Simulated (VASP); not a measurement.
All values below come from r2SCAN meta-GGA with spin-orbit coupling, VASP's PBE PAW potentials (set 64) (plane waves; VASP).

Input for VASP

### INCAR
```
! general
SYSTEM     = MoTe2
PREC       = Accurate
ENCUT      = 400
LREAL      = F   ! projection in real space or not
LASPH      = T   ! aspherical one-centre terms

! electronic loop
EDIFF      = 1E-6
NELM       = 100
ALGO       = Normal   ! blocked Davidson
LMAXMIX    = 4
LMIXTAU    = T

! smearing
ISMEAR     = 0   ! Gaussian
SIGMA      = 0.05

! functional
METAGGA    = R2SCAN
GGA_COMPAT = F

! spin
MAGMOM     = 0 0 0 0 0 0 0 0 0 0 0 0 0 0 0 0 0 0
LSORBIT    = T

! output
LWAVE      = F
LCHARG     = F
```

### POSCAR
```
MoTe2
1
    1.7812607769    -3.0852337311     0.0000000000
    1.7812607769     3.0852337311     0.0000000000
    0.0000000000     0.0000000000    14.6148866214
Te Mo
4 2
Direct
  0.3333330000   0.6666670000   0.8724781241
  0.6666670000   0.3333330000   0.3724781241
  0.6666670000   0.3333330000   0.1275218759
  0.3333330000   0.6666670000   0.6275218759
  0.3333330000   0.6666670000   0.2500000000
  0.6666670000   0.3333330000   0.7500000000
```

KPOINTS_OPT:
```
k-points along high-symmetry lines
5
Line-mode
Reciprocal
  0.000000   0.000000   0.000000 ! GAMMA
  0.000000   0.500000   0.000000 ! M

  0.000000   0.500000   0.000000 ! M
 -0.333333   0.666667   0.000000 ! K

 -0.333333   0.666667   0.000000 ! K
  0.000000   0.000000   0.000000 ! GAMMA

  0.000000   0.000000   0.000000 ! GAMMA
  0.000000   0.000000   0.500000 ! A

  0.000000   0.000000   0.500000 ! A
  0.000000   0.500000   0.500000 ! L

  0.000000   0.500000   0.500000 ! L
 -0.333333   0.666667   0.500000 ! H

 -0.333333   0.666667   0.500000 ! H
  0.000000   0.000000   0.500000 ! A

  0.000000   0.500000   0.500000 ! L
  0.000000   0.500000   0.000000 ! M

 -0.333333   0.666667   0.500000 ! H
 -0.333333   0.666667   0.000000 ! K
```

KPOINTS:
```
kpoints
0
Gamma
  7 7 2
```

POTCAR, in this order: Te Mo_sv (PBE.64 set). Program: vasp_ncl.

Output

OUTCAR:
```
 ion  position               nearest neighbor table
   1  0.333  0.667  0.872-   6 2.73   6 2.73   6 2.73   4 3.58
   2  0.667  0.333  0.372-   5 2.73   5 2.73   5 2.73   3 3.58
   3  0.667  0.333  0.128-   5 2.73   5 2.73   5 2.73   2 3.58
   4  0.333  0.667  0.628-   6 2.73   6 2.73   6 2.73   1 3.58
   5  0.333  0.667  0.250-   2 2.73   3 2.73   2 2.73   3 2.73   2 2.73   3 2.73
   6  0.667  0.333  0.750-   1 2.73   4 2.73   1 2.73   4 2.73   1 2.73   4 2.73
  LATTYP: Found a hexagonal cell.
 ALAT       =     3.5625211762
 C/A-ratio  =     4.1023999293
 Subroutine PRICEL returns:
 Original cell was already a primitive cell.
 Subroutine GETGRP returns: Found 24 space group operations
The static configuration has the point symmetry D_3d.
 The point group associated with its full space group is D_6h.
The dynamic configuration has the point symmetry D_3d.
The overall configuration has the point symmetry D_3d.
 Subroutine INISYM returns: Found 24 space group operations
 Subroutine IBZKPT returns following result:
 Found     16 irreducible k-points:

 Following reciprocal coordinates:
            Coordinates               Weight
  0.000000  0.000000  0.000000      1.000000
  0.142857 -0.000000  0.000000      6.000000
...
```

### OSZICAR
```
       N       E                     dE             d eps       ncg     rms          rms(c)
DAV:   1     0.237354750350E+03    0.23735E+03   -0.24585E+04  2464   0.125E+03
DAV:   2    -0.145101571926E+03   -0.38246E+03   -0.37136E+03  2520   0.320E+02
DAV:   3    -0.171202998286E+03   -0.26101E+02   -0.25573E+02  2434   0.699E+01
DAV:   4    -0.172114011502E+03   -0.91101E+00   -0.90522E+00  2512   0.122E+01
DAV:   5    -0.172143986391E+03   -0.29975E-01   -0.29919E-01  2708   0.224E+00    0.242E+01
DAV:   6    -0.150084857693E+03    0.22059E+02   -0.94345E+00  2246   0.229E+01    0.916E+00
DAV:   7    -0.156192104317E+03   -0.61072E+01   -0.33937E+00  2448   0.875E+00    0.527E+00
DAV:   8    -0.156760286312E+03   -0.56818E+00   -0.17790E+00  2438   0.701E+00    0.443E+00
DAV:   9    -0.157207789798E+03   -0.44750E+00   -0.13616E-01  2362   0.223E+00    0.214E+00
DAV:  10    -0.156932132613E+03    0.27566E+00   -0.23574E-01  2362   0.330E+00    0.647E-01
DAV:  11    -0.156533388649E+03    0.39874E+00   -0.10225E-01  2080   0.235E+00    0.548E-01
DAV:  12    -0.156275554143E+03    0.25783E+00   -0.51978E-02  2208   0.136E+00    0.344E-01
DAV:  13    -0.156104502607E+03    0.17105E+00   -0.28859E-02  2110   0.108E+00    0.140E-01
DAV:  14    -0.156076492044E+03    0.28011E-01   -0.18675E-01  2052   0.263E+00    0.290E-01
DAV:  15    -0.156063842042E+03    0.12650E-01   -0.45735E-03  2568   0.296E-01    0.180E-01
DAV:  16    -0.156059721367E+03    0.41207E-02   -0.17329E-04  2468   0.752E-02    0.193E-01
DAV:  17    -0.156006781751E+03    0.52940E-01   -0.13933E-02  2096   0.877E-01    0.207E-01
DAV:  18    -0.156107305562E+03   -0.10052E+00   -0.31803E-02  2050   0.107E+00    0.700E-01
DAV:  19    -0.156230820575E+03   -0.12352E+00   -0.44651E-02  2032   0.139E+00    0.158E+00
DAV:  20    -0.156230800358E+03    0.20217E-04   -0.29358E-03  2352   0.239E-01    0.157E+00
DAV:  21    -0.156231836787E+03   -0.10364E-02   -0.44519E-04  2412   0.105E-01    0.175E+00
DAV:  22    -0.156231860597E+03   -0.23810E-04   -0.25283E-05  2378   0.200E-02    0.177E+00
DAV:  23    -0.156232183235E+03   -0.32264E-03   -0.81822E-05  1910   0.607E-02    0.178E+00
DAV:  24    -0.156231978778E+03    0.20446E-03   -0.58952E-04  2262   0.113E-01    0.138E+00
DAV:  25    -0.156231451463E+03    0.52731E-03   -0.57609E-04  2330   0.132E-01    0.114E+00
DAV:  26    -0.156231495571E+03   -0.44108E-04   -0.25528E-05  2112   0.218E-02    0.112E+00
DAV:  27    -0.156231719767E+03   -0.22420E-03   -0.10531E-04  2104   0.665E-02    0.106E+00
DAV:  28    -0.156231604885E+03    0.11488E-03   -0.52965E-05  2070   0.402E-02    0.116E+00
DAV:  29    -0.156231573867E+03    0.31018E-04   -0.94655E-06  2308   0.153E-02    0.112E+00
DAV:  30    -0.156231308612E+03    0.26525E-03   -0.80120E-05  2208   0.455E-02    0.970E-01
DAV:  31    -0.156231123389E+03    0.18522E-03   -0.56422E-04  2324   0.129E-01    0.592E-01
DAV:  32    -0.156228989189E+03    0.21342E-02   -0.30235E-03  2082   0.342E-01    0.267E-01
DAV:  33    -0.156231494547E+03   -0.25054E-02   -0.79599E-04  2110   0.178E-01    0.304E-01
DAV:  34    -0.156231555350E+03   -0.60803E-04   -0.99901E-05  2218   0.568E-02    0.203E-01
DAV:  35    -0.156231416781E+03    0.13857E-03   -0.13767E-04  2310   0.656E-02    0.573E-02
DAV:  36    -0.156231514329E+03   -0.97548E-04   -0.29301E-04  2190   0.109E-01    0.558E-02
DAV:  37    -0.156231525084E+03   -0.10755E-04   -0.44693E-05  2090   0.415E-02    0.514E-02
DAV:  38    -0.156231563342E+03   -0.38258E-04   -0.24201E-05  1866   0.284E-02    0.220E-02
DAV:  39    -0.156231560940E+03    0.24024E-05   -0.20072E-05  1984   0.267E-02    0.154E-02
DAV:  40    -0.156231563456E+03   -0.25168E-05   -0.67026E-06  1976   0.155E-02    0.122E-02
DAV:  41    -0.156231563337E+03    0.11938E-06   -0.37313E-06  1920   0.888E-03
   1 F= -.15623156E+03 E0= -.15623156E+03  d E =-.382794E-26  mag=     0.0000    -0.0000     0.0000
       N       E                     dE             ncg
       N       E                     dE             ncg
       N       E                     dE             ncg
```

**OUTCAR**
```
------------------------ aborting loop because EDIFF is reached ----------------------------------------
  FORCE on cell =-STRESS in cart. coord.  units (eV):
  Direction    XX          YY          ZZ          XY          YZ          ZX
  --------------------------------------------------------------------------------------
  Total        0.0622100      0.0622100      0.1827930      0.0000000      0.0000000     -0.0000000
  in kB        0.6204826      0.6204824      1.8231786      0.0000000      0.0000000     -0.0000000
  external PRESSURE =       1.0213812 kB  Pullay stress =       0.0000000 kB
  volume of cell :      160.64
      direct lattice vectors                 reciprocal lattice vectors
     1.781260777 -3.085233731  0.000000000     0.280700056 -0.162062276  0.000000000
     1.781260777  3.085233731  0.000000000     0.280700056  0.162062276  0.000000000
     0.000000000  0.000000000 14.614886621     0.000000000  0.000000000  0.068423384
 POSITION                                       TOTAL-FORCE (eV/Angst)
 -----------------------------------------------------------------------------------
      1.78126      1.02841     12.75117         0.000000      0.000000      0.030627
      1.78126     -1.02841      5.44373         0.000000      0.000000      0.030627
      1.78126     -1.02841      1.86372         0.000000      0.000000     -0.030627
      1.78126      1.02841      9.17116         0.000000      0.000000     -0.030627
      1.78126      1.02841      3.65372         0.000000      0.000000      0.000000
      1.78126     -1.02841     10.96116        -0.000000     -0.000000     -0.000000
 -----------------------------------------------------------------------------------
    total drift:                               -0.000267     -0.000000      0.000000
  FREE ENERGIE OF THE ION-ELECTRON SYSTEM (eV)
  ---------------------------------------------------
  free  energy   TOTEN  =      -156.2315633370 eV

  energy  without entropy=     -156.2315633370  energy(sigma->0) =     -156.23156334

 Ion:    1  E_soc:     -0.1892033

 Ion:    2  E_soc:     -0.1892033

 Ion:    3  E_soc:     -0.1892033

 Ion:    4  E_soc:     -0.1892033

 Ion:    5  E_soc:     -0.1974989

 Ion:    6  E_soc:     -0.1974989
```
(Selected blocks of OUTCAR.)

**OUTCAR**
```
 val. band max:        7.1163124034   @ k =   0.0000   0.0000   0.0000

 cond. band min:       8.2209794009   @ k =   0.2857   0.1429   0.0000


 Fermi energy:         7.4791980783

 k-point     1 :       0.0000    0.0000    0.0000
  band No.  band energies     occupation
      1     -55.6218      1.00000
      2     -55.6218      1.00000
      3     -55.6218      1.00000
      4     -55.6218      1.00000
      5     -30.6127      1.00000
      6     -30.6127      1.00000
      7     -30.6125      1.00000
      8     -30.6125      1.00000
      9     -28.2249      1.00000
     10     -28.2249      1.00000
     11     -28.2248      1.00000
     12     -28.2248      1.00000
     13     -28.1612      1.00000
     14     -28.1612      1.00000
     15     -28.1610      1.00000
     16     -28.1610      1.00000
     17      -6.1839      1.00000
     18      -6.1839      1.00000
     19      -6.0136      1.00000
     20      -6.0136      1.00000
     21      -5.1823      1.00000
     22      -5.1823      1.00000
     23      -4.8991      1.00000
     24      -4.8991      1.00000
     25       1.3453      1.00000
     26       1.3453      1.00000
     27       2.2434      1.00000
     28       2.2434      1.00000
     29       4.2722      1.00000
     30       4.2722      1.00000
     31       5.0783      1.00000
     32       5.0783      1.00000
     33       5.1675      1.00000
     34       5.1675      1.00000
     35       5.1954      1.00000
     36       5.1954      1.00000
     37       5.2026      1.00000
     38       5.2026      1.00000
     39       5.8016      1.00000
     40       5.8016      1.00000
     41       5.8400      1.00000
     42       5.8400      1.00000
     43       6.1055      1.00000
     44       6.1055      1.00000
     45       6.1232      1.00000
     46       6.1232      1.00000
     47       6.3200      1.00000
     48       6.3200      1.00000
     49       6.4194      1.00000
     50       6.4194      1.00000
     51       7.1163      1.00000
...
```

The compound is MoTe2 in the 2H layered structure. It was relaxed first, without a dispersion correction, which changed the volume by +7 %, mostly by moving the layers apart. The band edges printed above are those of the 7×7×2 mesh alone, which misses K. With the k-points along the high-symmetry lines included (5 per line), both edges lie at K, and the gap on these points is direct, 0.98 eV. Layers too far apart favour a direct gap at K, as in a monolayer; real bulk 2H-MoTe2 is known as an indirect-gap semiconductor.
